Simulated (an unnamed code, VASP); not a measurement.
# Al (Al wire along [110], 3 atoms a period): VASP beside the unnamed code

One calculation is typed for both programs; each brings its own data sets. How far apart do they land? Of the first pair: The structure shown is the start of the unnamed-code relaxation below; VASP solves that cell, so the two are compared at the walk's first step.

Method: plane waves, with VASP 6.6.1 beside it; PBE, in the unnamed code.

### Step 1. The structure

The cell holds 3 atoms: 3 Al. Cell: a = 8.820 Å, b = 9.657 Å, c = 2.857 Å, α = 90.0°, β = 90.0°, γ = 90.0°. Vacuum lies along a and b. The structure's axis is c.

### Step 2. The unnamed code: relaxation, PBE

The unnamed code runs on its default PAW (the set named soft_2) files.

The two programs are compared at the cell with which this relaxation starts, whose forces are those of its first step.

Contents of input.yaml:

```yaml
crystal:
  lattice:
    - [8.82, 0.0, 0.0]
    - [0.0, 9.657, 0.0]
    - [0.0, 0.0, 2.856711396]
  atoms:
    - { symbol: Al, position: [0.385487528, 0.352076214, 0.0] }
    - { symbol: Al, position: [0.614512472, 0.499985057, 0.5] }
    - { symbol: Al, position: [0.385487528, 0.6478939, 0.0] }
kpoints:
  mp_grid: { grid: [1, 1, 29] }
scf:
  occupations: { method: fermi_dirac, width: 0.05 }
hamiltonian:
  xc: pbe
relax:
  cell: { fix: [a, b, alpha, beta, gamma] }
  max_steps: 60
```

Run with:

```sh
$ dft run input.yaml --threads 4 --pin off --max-ram 16384MiB --backend cpu --events-out ev --progress --plain --runs-dir out
```

Numbers of over 12 decimals in the logs are rounded to 6 here.

The log of the run:

```text
Engine: dft, aarch64-unknown-linux-gnu
Pseudopotentials: kind: paw
Pseudopotential: Al, paw, valence charge 3, recommended cutoff 420 eV (normal), Al.paw
Functional definition: PBE
  parameter kappa = 0.804
  parameter beta = 0.066725
  exchange = pbe_x(kappa = kappa, mu = beta*pi^2/3)
  correlation = pbe_c(beta = beta)
Crystal: 3 atoms, lattice volume = 243.320 Å³
Basis set: ecut = 420 eV, 4741 PW (Γ), exchange–correlation on 120×144×40 points (8 copies of the dense FFT grid, shifted against one another)
Bands: 9, of which v1, the nominal top of the filled ones, is band 5 counted from 1 (4 counted from 0)
Symmetry: 4 space group operations
Space group: Pmm2 (ITA 25), of the structure as read, at distance tolerance 6.2e-5 Å
k-points: 15 of 29
Non-local potential: Al, projectors of the file, l = 0: 2, l = 1: 2, l = 2: 1
PAW form: soft (Blöchl's): semilocal exchange-correlation on the pseudo side does not see the compensation charge
PAW one-centre angular grid: Al, 110 points (default); XC on 64 Gauss nodes
Initial density: superposition of atomic densities (neutral atoms: chi_scale 0, normalization atom), corrected by the library's trained network
Initial wavefunctions: pseudopotential atomic-orbital guess
Functional: x = pbe(κ = 0.804, μ = 0.219515), c = pbe(β = 0.066725)
SCF iter   1: F=—  HF=-1609.348188 eV  |F-HF|=—  |Δ(HF+E_count)|=         —  Δρ=1.71e-3  dr2=2.24e-2  ethr=1.77e-3  ⟨swp⟩=8.1  Hψ=1324  notcnv=0
preconditioner: auto → LDOS  [metal: Δε(μ)=0.088 eV  Ē_g=5.340 eV  σ=0.050 eV  W_gap=0.37  n_scr=20 (ndim 8)  ℏωp=7.1 eV  f_vac=0.396  D(μ)=2.73/eV (n_scr^D=12)  β→1.0]
SCF iter   2: F=—  HF=-1609.347379 eV  |F-HF|=—  |Δ(HF+E_count)|=   8.10e-4  Δρ=8.05e-4  dr2=3.27e-3  ethr=2.49e-4  ⟨swp⟩=2.7  Hψ=359  notcnv=0
SCF iter   3: F=—  HF=-1609.347925 eV  |F-HF|=—  |Δ(HF+E_count)|=   5.46e-4  Δρ=2.21e-4  dr2=3.41e-4  ethr=3.63e-5  ⟨swp⟩=2.1  Hψ=246  notcnv=0
SCF iter   4: F=—  HF=-1609.348014 eV  |F-HF|=—  |Δ(HF+E_count)|=   8.96e-5  Δρ=6.50e-5  dr2=3.46e-5  ethr=3.79e-6  ⟨swp⟩=2.8  Hψ=210  notcnv=0
SCF iter   5: F=—  HF=-1609.348135 eV  |F-HF|=—  |Δ(HF+E_count)|=   1.20e-4  Δρ=1.66e-5  dr2=2.56e-6  ethr=3.84e-7  ⟨swp⟩=2.3  Hψ=199  notcnv=0
SCF iter   6: F=—  HF=-1609.348135 eV  |F-HF|=—  |Δ(HF+E_count)|=   3.73e-7  Δρ=4.32e-6  dr2=1.08e-7  ethr=2.84e-8  ⟨swp⟩=2.6  Hψ=197  notcnv=0
SCF iter   7: F=-1609.348135 eV  HF=-1609.348135 eV  |F-HF|=3.25e-9  |Δ(HF+E_count)|=   1.06e-7  Δρ=9.78e-7  dr2=5.51e-9  ethr=1.11e-9  ⟨swp⟩=5.0  Hψ=450  notcnv=0
SCF 1 converged in 7 iterations: F = -1609.348135 eV  dr2 = 5.51e-9
  greatest PAW one-centre occupation: 0.501 electrons in one spin orbital (limit 2), on the Al atom at site 2 (counted from 0), in its partial waves of l = 0
relax step   1: F+E_penalty+E_count = -1609.34813512 eV  Δ(F+E_penalty+E_count) = +0.000e0 eV  max|allowed force component| = 1.254e-1 eV/Å  Δτ_max = 0.0000 Å  P = -1.514 GPa  Ω = 243.320 Å³  fix = [a, b, alpha, beta, gamma]  reactions: a -0.223, b -0.353 GPa  (7 SCF iters, dr2 threshold 1.00e-7 eV, accepted)
[...]
relax step   7: F+E_penalty+E_count = -1609.87026795 eV  Δ(F+E_penalty+E_count) = -5.711e-3 eV  max|allowed force component| = 4.855e-2 eV/Å  Δτ_max = 0.0363 Å  P = -0.058 GPa  Ω = 212.224 Å³  energy of the carried Pulay correction = +2.190e-3 eV  fix = [a, b, alpha, beta, gamma]  reactions: a -0.280, b -0.251 GPa  (8 SCF iters, accepted)
[...]
relax step   8: F+E_penalty+E_count = -1609.87096067 eV  Δ(F+E_penalty+E_count) = -6.927e-4 eV  max|allowed force component| = 1.835e-2 eV/Å  Δτ_max = 0.0146 Å  P = -0.206 GPa  Ω = 213.518 Å³  energy of the carried Pulay correction = +2.093e-3 eV  fix = [a, b, alpha, beta, gamma]  reactions: a -0.167, b -0.254 GPa  (4 SCF iters, dr2 threshold 3.00e-7 eV, accepted)
[...]
relax step   9: F+E_penalty+E_count = -1609.87144396 eV  Δ(F+E_penalty+E_count) = -4.833e-4 eV  max|allowed force component| = 9.667e-3 eV/Å  Δτ_max = 0.0055 Å  P = -0.136 GPa  Ω = 212.986 Å³  energy of the carried Pulay correction = +2.133e-3 eV  fix = [a, b, alpha, beta, gamma]  reactions: a -0.203, b -0.234 GPa  (4 SCF iters, dr2 threshold 9.75e-8 eV, accepted)
[...]
relax step  10: F+E_penalty+E_count = -1609.87066668 eV  Δ(F+E_penalty+E_count) = +7.773e-4 eV  max|allowed force component| = 9.575e-3 eV/Å  Δτ_max = 0.0000 Å  P = -0.143 GPa  Ω = 212.986 Å³  fix = [a, b, alpha, beta, gamma]  reactions: a -0.207, b -0.238 GPa  stress off target by 1.76e-2 GPa on what of the cell is left free  SCF on the basis re-selected at this cell (its energy is not comparable with the rows above)  (5 SCF iters)
basis re-selected at this cell: Δ(F+E_penalty+E_count) = +7.773e-4 eV, ΔP = -0.006 GPa vs the last step (what re-selecting the basis moved, of the pressure what is left beyond the Pulay correction that the steps carried, after the strain that the cell walked since its last selection, with what the two solves' SCF thresholds leave and, on support functions, any second-order correction that the steps lacked; it is no measure of the basis error at this ecutwfc). The dense FFT grid was sized anew with the basis: this SCF ran on 60×72×18 points, the steps before it on 60×72×20, so part of this shift can come from that change (see relax.cell in the input reference). [rest of the remark cut]
SCF converged after 5 iterations
Free energy (F): -1609.870667 eV
Harris-Foulkes:  -1609.870667 eV  (|F-HF|=1.14e-12)
Internal energy: -1609.858936 eV  (E = F + TS)
E sigma→0 (E₀):  -1609.864801 eV
Entropy (-TS):   -0.011731 eV (-3.910 meV/atom)
Fermi energy:    -1.536569 eV
--- Per-component energies (eV) ---
  E_band       = -43.916917
  E_kinetic    = 60.420557
  E_local      = -329.762012  (includes V_loc(G=0)·N_el)
  E_nonlocal   = 32.902903
  E_hartree    = 141.552722
  E_xc         = -113.698439
  E_vxc        = -79.348431  (∫ρ·V_xc dr)
  E_paw        = -1402.247568  (= ΣΔE_a)
  E_vpaw       = -11.235327  (= ΣTr[D̂ρ^β])
  E_aug_tail   = -0.000006  (compensation charges beyond the density's cutoff)
  E_ewald      = 0.972907
  E_smearing   = -0.011731  (= −TS)
  E_closure    = 0.000000  (closes the sum)
  Σ components = -1609.870667   (vs F -1609.870667, Δ=0.00e0)
--- Forces (eV/Å), atoms counted from 1 ---
  atom   1  Al     0.00184474     0.00957532     0.00000000
  atom   2  Al    -0.00369072     0.00000000    -0.00000000
  atom   3  Al     0.00184474    -0.00957532    -0.00000000
  max |Σ_I F_I| component: 1.25e-6 eV/Å
--- Stress (GPa, compression-positive) ---
       -0.206988      -0.000000       0.000000
       -0.000000      -0.238293      -0.000000
        0.000000      -0.000000       0.017649
  P = ⅓ Tr σ = -0.1425 GPa (-1.425 kbar)
--- Relaxed structure (9 steps of the walk, 7 accepted, 1 SCFs on fresh bases) ---
  F+E_penalty+E_count = -1609.87066668 eV   max|allowed force component| = 9.575e-3 eV/Å   (the final SCF, on the basis selected at the relaxed cell)
  cell:  # Å, volume = 212.9857 Å³
    - [8.82, 0.0, 0.0]
    - [0.0, 9.657, 0.0]
    - [0.0, 0.0, 2.500573]
  atoms:
    - { symbol: Al, position: [0.380569, 0.352254, 0.0] }
    - { symbol: Al, position: [0.624350, 0.499985, 0.5] }
    - { symbol: Al, position: [0.380569, 0.647716, 0.0] }
```

The job ended after 9 s (4 threads of Arm Neoverse V2, shared host; peak memory 0.4 GiB).

### Step 3. VASP: single point, PBE, start cell, pair 1

The same cell, functional, mesh and smearing now go to VASP, with its own data sets.

Lines of VASP's logs that name or quote its potential files are left out.

Contents of INCAR:

```
SYSTEM = Al
PREC = Accurate
ENCUT = 400
EDIFF = 1E-06
NELM = 120
ISMEAR = -1
SIGMA = 0.05
LREAL = .FALSE.
ALGO = Normal
GGA = PE
NBANDS = 10
LORBIT = 11
LWAVE = .FALSE.
LCHARG = .FALSE.
ISIF = 2
LASPH = .TRUE.
GGA_COMPAT = .FALSE.
```

Contents of POSCAR:

```
Al
1.0
    8.8200000000      0.0000000000      0.0000000000
    0.0000000000      9.6570000000      0.0000000000
    0.0000000000      0.0000000000      2.8567110000
Al
3
Direct
    0.3854875283      0.3520762141      0.0000000000
    0.6145124717      0.4999850885      0.5000001750
    0.3854875283      0.6478938594      0.0000000000
```

Contents of KPOINTS:

```
Automatic mesh
0
Gamma
1 1 29
0 0 0
```

Potentials, in the order of the species: Al (PBE family, release 64).

Run with:

```sh
$ mpirun -np 1 vasp_std
```

The log of the run:

```text
[banner, memory and clock lines left out]
running    1 mpi-ranks, on    1 nodes
 distrk:  each k-point on    1 cores,    1 groups
 distr:  one band on    1 cores,    1 groups

 POSCAR found type information on POSCAR Al
 POSCAR found :  1 types and       3 ions
 LDA part: xc-table for (Slater+PW92), standard interpolation
 POSCAR, INCAR and KPOINTS ok, starting setup
 FFT: planning ... GRIDC
 FFT: planning ... GRID_SOFT
 FFT: planning ... GRID
 WAVECAR not read
 entering main loop
       N       E                     dE             d eps       ncg     rms          rms(c)
DAV:   1     0.152938177918E+02    0.15294E+02   -0.22156E+03   300   0.448E+02
DAV:   2    -0.776997948185E+01   -0.23064E+02   -0.21804E+02   442   0.699E+01
DAV:   3    -0.862859938806E+01   -0.85862E+00   -0.84911E+00   388   0.152E+01
DAV:   4    -0.865064304788E+01   -0.22044E-01   -0.22038E-01   502   0.300E+00
DAV:   5    -0.865088412997E+01   -0.24108E-03   -0.24108E-03   430   0.314E-01    0.246E+00
DAV:   6    -0.815554916671E+01    0.49533E+00   -0.11042E+00   328   0.356E+00    0.118E+00
DAV:   7    -0.808123425793E+01    0.74315E-01   -0.44522E-01   346   0.247E+00    0.427E-01
DAV:   8    -0.807871726340E+01    0.25170E-02   -0.66913E-02   330   0.123E+00    0.173E-01
DAV:   9    -0.807480870146E+01    0.39086E-02   -0.18393E-02   372   0.555E-01    0.103E-01
DAV:  10    -0.807600285310E+01   -0.11942E-02   -0.27102E-03   396   0.256E-01    0.529E-02
DAV:  11    -0.807701066757E+01   -0.10078E-02   -0.21952E-03   334   0.220E-01    0.478E-02
DAV:  12    -0.807756414551E+01   -0.55348E-03   -0.41095E-04   330   0.121E-01    0.186E-02
DAV:  13    -0.807780126116E+01   -0.23712E-03   -0.46978E-04   326   0.977E-02    0.106E-02
DAV:  14    -0.807784863897E+01   -0.47378E-04   -0.57197E-05   334   0.516E-02    0.658E-03
DAV:  15    -0.807785109926E+01   -0.24603E-05   -0.28516E-05   320   0.278E-02    0.245E-03
DAV:  16    -0.807785209887E+01   -0.99961E-06   -0.43261E-06   350   0.133E-02
   1 F= -.80778521E+01 E0= -.80662097E+01  d E =-.232847E-01
```

OUTCAR, selected parts (step 3):

```text
ion  position               nearest neighbor table
   1  0.385  0.352  0.000-   3 2.86   2 2.86   2 2.86
   2  0.615  0.500  0.500-   3 2.86   1 2.86   3 2.86   1 2.86
   3  0.385  0.648  0.000-   2 2.86   1 2.86   2 2.86

  LATTYP: Found a simple orthorhombic cell.
 ALAT       =     2.8567110000
 B/A-ratio  =     3.0874666706
 C/A-ratio  =     3.3804609567

 Subroutine GETGRP returns: Found  4 space group operations
 (whereof  2 operations were pure point group operations)

The static configuration has the point symmetry C_1h.
 The point group associated with its full space group is C_2v.

 Found     15 irreducible k-points:

   k-points           NKPTS =     15   k-points in BZ     NKDIM =     15   number of bands    NBANDS=     10

   dimension x,y,z NGX =    60 NGY =   64 NGZ =   20
   dimension x,y,z NGXF=   120 NGYF=  128 NGZF=   40

   ENCUT  =  400.0 eV  29.40 Ry    5.42 a.u.  14.38 15.75  4.66*2*pi/ulx,y,z

   NELECT =       9.0000    total number of electrons

 k-points in reciprocal lattice and weights: Automatic mesh
   0.00000000  0.00000000  0.00000000       0.034
   0.00000000  0.00000000  0.03448276       0.069
   0.00000000  0.00000000  0.06896552       0.069
   0.00000000  0.00000000  0.10344828       0.069
   0.00000000  0.00000000  0.13793103       0.069
   0.00000000  0.00000000  0.17241379       0.069
   0.00000000  0.00000000  0.20689655       0.069
   0.00000000  0.00000000  0.24137931       0.069
   0.00000000  0.00000000  0.27586207       0.069
[...]
0.00000000  0.00000000  0.44827586       0.069
   0.00000000  0.00000000  0.48275862       0.069

 average (electrostatic) potential at core
       1 -82.4360       2 -82.4574       3 -82.4360

 E-fermi :  -1.8119

 k-point     1 :       0.0000    0.0000    0.0000
  band No.  band energies     occupation
    ...
      2      -6.6650      2.00000
      3      -5.9946      2.00000
      4      -2.9214      2.00000
      5      -2.3330      1.99994
      6      -2.0367      1.97792
      7       1.1271      0.00000
      8       1.3637      0.00000
      9       1.7196      0.00000
     10       2.0604      0.00000

 k-point     2 :       0.0000    0.0000    0.0345
  band No.  band energies     occupation
    ...
      2      -6.6437      2.00000
      3      -5.9734      2.00000
      4      -2.9013      2.00000
      5      -2.3127      1.99991
      6      -2.0166      1.96718
      7       1.1466      0.00000
      8       1.3840      0.00000
      9       1.7392      0.00000
     10       2.0809      0.00000

 k-point     3 :       0.0000    0.0000    0.0690
  band No.  band energies     occupation
    ...
      2      -6.5799      2.00000
      3      -5.9098      2.00000
      4      -2.8408      2.00000
      5      -2.2517      1.99970
      6      -1.9564      1.89460
      7       1.2047      0.00000
      8       1.4446      0.00000
      9       1.7972      0.00000
     10       2.1415      0.00000

  Total       -0.3448463     -0.5407731     -6.0403545      0.0000000      0.0000000      0.0000000
  in kB       -2.2706964     -3.5608080    -39.7736904      0.0000000      0.0000000      0.0000000
  external PRESSURE =     -15.2017316 kB  Pullay stress =       0.0000000 kB

  energy-cutoff  :      400.00
  volume of cell :      243.32
      direct lattice vectors                 reciprocal lattice vectors
     8.820000000  0.000000000  0.000000000     0.113378685  0.000000000  0.000000000
     0.000000000  9.657000000  0.000000000     0.000000000  0.103551828  0.000000000
     0.000000000  0.000000000  2.856711000     0.000000000  0.000000000  0.350052910

 POSITION                                       TOTAL-FORCE (eV/Angst)
 -----------------------------------------------------------------------------------
      3.40000      3.40000      0.00000         0.063079      0.084388      0.000000
      5.42000      4.82836      1.42836        -0.126157      0.000000      0.000000
      3.40000      6.25671      0.00000         0.063079     -0.084388      0.000000
 -----------------------------------------------------------------------------------
    total drift:                               -0.000125     -0.000017      0.000012

  FREE ENERGIE OF THE ION-ELECTRON SYSTEM (eV)
  ---------------------------------------------------
  free  energy   TOTEN  =        -8.0778520989 eV

  energy  without entropy=       -8.0545673807  energy(sigma->0) =       -8.06620974

 total charge
# of ion       s       p       d       tot
------------------------------------------
    1        0.499   0.254   0.000   0.754
    2        0.481   0.271   0.000   0.752
    3        0.499   0.254   0.000   0.754
--------------------------------------------------
tot          1.480   0.779   0.000   2.260

[... 3 further parts left out ...]
```

### Step 4. Differences

Known differences besides the potentials themselves: the cutoff is 420 eV in the unnamed code and 400 eV in VASP. Total energies have different zeros and are not compared.

Forces (eV/Å; atoms numbered as in POSCAR):

| atom | unnamed code x, y, z | VASP x, y, z |
| --- | --- | --- |
| Al1 | 0.063, 0.084, 0.000 | 0.063, 0.084, 0.000 |
| Al2 | -0.125, 0.000, 0.000 | -0.126, 0.000, 0.000 |
| Al3 | 0.063, -0.084, 0.000 | 0.063, -0.084, 0.000 |

The forces differ by 0.5 meV/Å r.m.s., which is 0.7 % of the r.m.s. force of 0.065 eV/Å (both taken over all components).

### Step 5. The unnamed code: relaxation, PBE

This run makes the geometry at which the two programs are then compared. The cell compared in this pair holds 212.99 Å³, against 243.32 Å³ for the pair before.

The structure compared here is the end of the unnamed-code relaxation.

This is the run of step 2 again, met here at its other cell.

### Step 6. VASP: single point, PBE, cell relaxed in part, pair 2

The same cell, functional, mesh and smearing now go to VASP, with its own data sets.

INCAR: that of step 3 with these lines changed.

```diff
@@ -2,3 +2,3 @@
 PREC = Accurate
-ENCUT = 400
+ENCUT = 500
 EDIFF = 1E-06
```

Contents of POSCAR:

```
Al
1.0
    8.8200000000      0.0000000000      0.0000000000
    0.0000000000      9.6570000000      0.0000000000
    0.0000000000      0.0000000000      2.5005734469
Al
3
Direct
    0.3805687201      0.3522543867      0.0000000000
    0.6243500878      0.4999850570      0.5000000000
    0.3805687201      0.6477157273      0.0000000000
```

KPOINTS is that of step 3.

Run with:

```sh
$ mpirun -np 1 vasp_std
```

The log of the run:

```text
[... set-up lines as in an earlier step ...]
 entering main loop
       N       E                     dE             d eps       ncg     rms          rms(c)
DAV:   1     0.206938901915E+02    0.20694E+02   -0.25773E+03   300   0.545E+02
DAV:   2    -0.814599546678E+01   -0.28840E+02   -0.27310E+02   436   0.765E+01
DAV:   3    -0.923517693975E+01   -0.10892E+01   -0.10779E+01   372   0.171E+01
DAV:   4    -0.926631578904E+01   -0.31139E-01   -0.31131E-01   466   0.370E+00
[...]
DAV:  14    -0.860319179629E+01   -0.51115E-04   -0.27245E-05   320   0.329E-02    0.256E-03
DAV:  15    -0.860319292499E+01   -0.11287E-05   -0.24730E-06   360   0.105E-02    0.160E-03
DAV:  16    -0.860319329399E+01   -0.36900E-06   -0.65322E-07   258   0.522E-03
   1 F= -.86031933E+01 E0= -.85973382E+01  d E =-.117103E-01
```

Parts of OUTCAR (step 6):

```text
  Total       -0.2828904     -0.3222930      0.0054075      0.0000000      0.0000000      0.0000000
  in kB       -2.1280332     -2.4244380      0.0406779      0.0000000      0.0000000      0.0000000
  external PRESSURE =      -1.5039311 kB  Pullay stress =       0.0000000 kB

 POSITION                                       TOTAL-FORCE (eV/Angst)
 -----------------------------------------------------------------------------------
      3.35662      3.40172      0.00000         0.003019      0.011287      0.000000
      5.50677      4.82836      1.25029        -0.006039      0.000000      0.000000
      3.35662      6.25499      0.00000         0.003019     -0.011287      0.000000
 -----------------------------------------------------------------------------------
    total drift:                               -0.000049      0.000000      0.000000

  FREE ENERGIE OF THE ION-ELECTRON SYSTEM (eV)
  ---------------------------------------------------
  free  energy   TOTEN  =        -8.6031932940 eV

  energy  without entropy=       -8.5914830287  energy(sigma->0) =       -8.59733816

[... 1 part as in an earlier step ...]

[... 2 further parts left out ...]
[key lines of the parts left out:]
E-fermi :  -1.5241
```

### Step 7. Comparison

What differs besides the data sets and the points named for the pairs above, as far as they apply: the cutoff is 420 eV in the unnamed code and 500 eV in VASP; the unnamed code's pressure holds a Pulay correction, VASP's none. Total energies have different zeros and are not compared.

Both answers:

| quantity | unnamed code | VASP | difference |
| --- | --- | --- | --- |
| pressure (GPa) | -0.14 | -0.15 | +0.01 |

The largest component of a force difference here is 2 meV/Å.

### Step 8. Results

| Item | Value |
| --- | --- |
| r.m.s. force difference (single point, PBE, start cell, pair 1) | 0.47 meV/Å |
| difference in pressure (single point, PBE, cell relaxed in part, pair 2) | 0.0078 GPa |

**Reading.** The r.m.s. force difference is 0.47 meV/Å (single point, PBE, start cell, pair 1), within the 12 meV/Å picked in this series as the mark of a large difference. Such differences can come from data sets, numerical settings and the points named under the comparisons, not from the functional's error against experiment.

[Lines on the potential files, build, host, timing and source positions are cut from VASP's logs without a mark.]

[Logs are printed without paths, hosts, clocks, repeated set-up lines and the standing remarks that a program may print on its own settings, such as how far it seeks lower states.]

[Hosts, paths, dates, database ids (printed as entryN), source tags and the programs' standing remarks are cut or masked in the printed files.]

[VASP runs that did not converge can be left out without a line of their own.]
